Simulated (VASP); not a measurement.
VASP runs on KTaO3 (cubic perovskite) share one base input (LDA (Ceperley-Alder, Perdew-Zunger), plane waves, VASP's LDA PAW potentials (set 64)) and change the settings named in each case.

### INCAR
```
! general
SYSTEM =KTaO3
PREC   =Accurate
ENCUT  =700
LREAL  =.False.
LASPH  =.True.

! electronic loop
EDIFF  =1E-7
NELM   =100
ALGO   =Normal
LMAXMIX=6

! smearing
ISMEAR =0
SIGMA  =0.05

! ions
ISIF   =2

! output
LWAVE  =.False.
LCHARG =.False.
```

### POSCAR
```
KTaO3
1
    3.9900000000     0.0000000000     0.0000000000
    0.0000000000     3.9900000000     0.0000000000
    0.0000000000     0.0000000000     3.9900000000
K Ta O
1 1 3
Direct
  0.0000000000   0.0000000000   0.0000000000
  0.5000000000   0.5000000000   0.5000000000
  0.5000000000   0.0000000000   0.5000000000
  0.0000000000   0.5000000000   0.5000000000
  0.5000000000   0.5000000000   0.0000000000
```

### KPOINTS
```
K-points
0
Gamma
4 4 4
0 0 0
```

POTCAR, in this order: K_sv Ta_pv O (LDA.64 set). Program: vasp_std.

| change | electronic steps |
|---|---|
| base run | 14 |
| LOPTICS = .TRUE., NBANDS = 20, NEDOS = 601 | 14 |
| LOPTICS = .TRUE., NBANDS = 21, NEDOS = 601 | 14 |
| LOPTICS = .TRUE., NBANDS = 23, NEDOS = 601 | 14 |
| LOPTICS = .TRUE., NBANDS = 27, NEDOS = 601 | 14 |
| LOPTICS = .TRUE., NBANDS = 35, NEDOS = 601 | 14 |
| LOPTICS = .TRUE., NBANDS = 51, NEDOS = 601 | 15 |
| LOPTICS = .TRUE., NBANDS = 83, NEDOS = 601 | 15 |
| LOPTICS = .TRUE., NBANDS = 147, NEDOS = 601 | 14 |

The compound is KTaO3 in the cubic perovskite structure. The cell was not relaxed at this level.
